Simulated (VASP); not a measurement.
Method: PBE GGA with D4 dispersion, VASP's PBE PAW potentials (set 64) (plane waves; VASP).

VASP input:

KPOINTS:
```
Automatic mesh
0
Gamma
 7 7 7
```

### POSCAR
```
InAs
1
    0.0000000000     3.0300000000     3.0300000000
    3.0300000000     0.0000000000     3.0300000000
    3.0300000000     3.0300000000     0.0000000000
In As
1 1
Direct
  0.0000000000   0.0000000000   0.0000000000
  0.2500000000   0.2500000000   0.2500000000
```

INCAR:
```
ALGO = Normal
EDIFF = 1E-6
EDIFFG = -0.01
ENCUT = 520
GGA = PE
IBRION = 2
ISIF = 3
ISMEAR = 0
IVDW = 13
LASPH = .TRUE.
LCHARG = .FALSE.
LMAXMIX = 4
LREAL = .FALSE.
LWAVE = .FALSE.
NELM = 100
NSW = 60
PREC = Accurate
SIGMA = 0.05
SYSTEM = InAs
```

POTCAR, in this order: In_d As (PBE.64 set). Program: vasp_std.

Output of the run:

### OSZICAR
```
       N       E                     dE             d eps       ncg     rms          rms(c)
DAV:   1     0.116815005161E+03    0.11682E+03   -0.86376E+03   520   0.150E+03
DAV:   2     0.700534108935E+00   -0.11611E+03   -0.11264E+03   525   0.331E+02
DAV:   3    -0.772385009300E+01   -0.84244E+01   -0.83625E+01   695   0.928E+01
DAV:   4    -0.794088104981E+01   -0.21703E+00   -0.21691E+00   600   0.167E+01
DAV:   5    -0.794910012952E+01   -0.82191E-02   -0.82189E-02   764   0.285E+00    0.448E+00
DAV:   6    -0.769548874594E+01    0.25361E+00   -0.45796E-01   770   0.127E+01    0.254E+00
DAV:   7    -0.767161532554E+01    0.23873E-01   -0.14373E-01   751   0.369E+00    0.720E-01
DAV:   8    -0.767251519830E+01   -0.89987E-03   -0.13478E-02   623   0.169E+00    0.210E-01
DAV:   9    -0.767319833335E+01   -0.68314E-03   -0.13146E-03   610   0.439E-01    0.121E-01
DAV:  10    -0.767330671219E+01   -0.10838E-03   -0.17390E-04   738   0.185E-01    0.828E-02
DAV:  11    -0.767334699788E+01   -0.40286E-04   -0.13274E-04   560   0.129E-01    0.625E-02
DAV:  12    -0.767334930831E+01   -0.23104E-05   -0.94412E-06   560   0.262E-02    0.167E-02
DAV:  13    -0.767334952149E+01   -0.21318E-06   -0.19872E-06   609   0.952E-03
   1 F= -.83616752E+01 E0= -.83615628E+01  d E =-.836168E+01
       N       E                     dE             d eps       ncg     rms          rms(c)
DAV:   1    -0.791706732782E+01   -0.24372E+00   -0.56712E+00   655   0.535E+01    0.284E+00
DAV:   2    -0.773891525906E+01    0.17815E+00   -0.36353E-01   625   0.144E+01    0.109E+00
DAV:   3    -0.770592500384E+01    0.32990E-01   -0.10905E-01   680   0.734E+00    0.564E-01
DAV:   4    -0.770579004541E+01    0.13496E-03   -0.43003E-03   555   0.730E-01    0.411E-01
DAV:   5    -0.770519293469E+01    0.59711E-03   -0.43837E-04   632   0.217E-01    0.196E-01
DAV:   6    -0.770510006943E+01    0.92865E-04   -0.22248E-04   714   0.165E-01    0.285E-02
DAV:   7    -0.770510061989E+01   -0.55046E-06   -0.19823E-05   652   0.744E-02    0.879E-03
DAV:   8    -0.770510202167E+01   -0.14018E-05   -0.41346E-06   575   0.374E-02    0.133E-03
DAV:   9    -0.770510193524E+01    0.86436E-07   -0.16769E-07   305   0.461E-03
   2 F= -.83668212E+01 E0= -.83667088E+01  d E =-.514597E-02
       N       E                     dE             d eps       ncg     rms          rms(c)
DAV:   1    -0.771906757174E+01   -0.13966E-01   -0.52683E-01   660   0.154E+01    0.938E-01
DAV:   2    -0.770117956130E+01    0.17888E-01   -0.38783E-02   625   0.501E+00    0.331E-01
DAV:   3    -0.769821547593E+01    0.29641E-02   -0.91809E-03   685   0.216E+00    0.191E-01
DAV:   4    -0.769820003510E+01    0.15441E-04   -0.36005E-04   540   0.199E-01    0.136E-01
DAV:   5    -0.769816655928E+01    0.33476E-04   -0.47390E-05   643   0.715E-02    0.524E-02
DAV:   6    -0.769817222614E+01   -0.56669E-05   -0.18863E-05   782   0.536E-02    0.123E-02
DAV:   7    -0.769816975205E+01    0.24741E-05   -0.21206E-06   475   0.259E-02    0.188E-03
DAV:   8    -0.769816977657E+01   -0.24517E-07   -0.39259E-07   275   0.135E-02
   3 F= -.83680448E+01 E0= -.83679324E+01  d E =-.636954E-02
```

File OUTCAR:
```
------------------------ aborting loop because EDIFF is reached ----------------------------------------
  Edisp (eV):   -0.66988
  FORCE on cell =-STRESS in cart. coord.  units (eV):
  Direction    XX          YY          ZZ          XY          YZ          ZX
  --------------------------------------------------------------------------------------
  Total       0.00537     0.00537     0.00537    -0.00000    -0.00000    -0.00000
  in kB       0.15082     0.15082     0.15082    -0.00000    -0.00000    -0.00000
  external pressure =        0.15 kB  Pullay stress =        0.00 kB
  volume of cell :       57.06
      direct lattice vectors                 reciprocal lattice vectors
    -0.000000000  3.055685179  3.055685179    -0.163629422  0.163629422  0.163629422
     3.055685179  0.000000000  3.055685179     0.163629422 -0.163629422  0.163629422
     3.055685179  3.055685179 -0.000000000     0.163629422  0.163629422 -0.163629422
  FREE ENERGIE OF THE ION-ELECTRON SYSTEM (eV)
  ---------------------------------------------------
  free  energy   TOTEN  =        -8.3680447898 eV

  energy  without entropy=       -8.3678199176  energy(sigma->0) =       -8.36793235

 reached required accuracy - stopping structural energy minimisation
```
(Selected blocks of OUTCAR.)

File CONTCAR:
```
InAs
   1.00000000000000
    -0.0000000000000000    3.0556851785249113    3.0556851785249113
     3.0556851785249113    0.0000000000000000    3.0556851785249113
     3.0556851785249113    3.0556851785249113   -0.0000000000000000
  In              As
     1     1
Direct
     0.0000000000000000    0.0000000000000000    0.0000000000000000
     0.2500000000000000    0.2500000000000000    0.2500000000000000
```

OUTCAR:
```
 val. band max:        4.1944679079   @ k =   0.0000   0.0000   0.0000

 cond. band min:       5.1116643587   @ k =   0.4286   0.0000   0.0000


 Fermi energy:         4.2096962649

 k-point     1 :       0.0000    0.0000    0.0000
  band No.  band energies     occupation
      1     -10.1386      2.00000
      2     -10.1385      2.00000
      3     -10.1385      2.00000
      4     -10.0256      2.00000
      5     -10.0256      2.00000
      6      -7.4660      2.00000
      7       3.8359      2.00000
      8       4.1945      1.33334
      9       4.1945      1.33333
     10       4.1945      1.33333
     11       8.0853      0.00000
     12       8.0853      0.00000
     13       8.0853      0.00000

 k-point     2 :       0.1429    0.0000    0.0000
  band No.  band energies     occupation
      1     -10.1607      2.00000
      2     -10.1319      2.00000
      3     -10.1319      2.00000
      4     -10.0256      2.00000
      5     -10.0256      2.00000
      6      -7.2685      2.00000
      7       2.0331      2.00000
      8       3.9647      2.00000
      9       3.9647      2.00000
     10       5.2765      0.00000
     11       8.2995      0.00000
     12       8.4213      0.00000
     13       8.4213      0.00000

 k-point     3 :       0.2857    0.0000    0.0000
  band No.  band energies     occupation
      1     -10.2070      2.00000
      2     -10.1190      2.00000
      3     -10.1190      2.00000
      4     -10.0236      2.00000
      5     -10.0236      2.00000
      6      -6.7472      2.00000
      7       0.1025      2.00000
      8       3.5538      2.00000
      9       3.5538      2.00000
     10       5.3092      0.00000
     11       8.8418      0.00000
     12       8.8418      0.00000
     13       9.6778      0.00000

 k-point     4 :       0.4286    0.0000    0.0000
  band No.  band energies     occupation
      1     -10.2416      2.00000
      2     -10.1112      2.00000
      3     -10.1112      2.00000
...
```

Energy and stress use the plane-wave basis of the starting cell. Unless said otherwise, spin-orbit coupling is left out, though it shifts the bands of the heavy elements here.

The compound is InAs in the zinc blende structure. This run relaxes it. PBE leaves it without a gap, though real InAs is a semiconductor with a small direct gap: at Γ the s-like conduction level (band 7) falls below the threefold valence level (bands 8 to 10), which is then only partly filled. The valence and conduction band edges printed in OUTCAR therefore don't bound a gap. Symmetry was kept, so distortions that lower it aren't found.
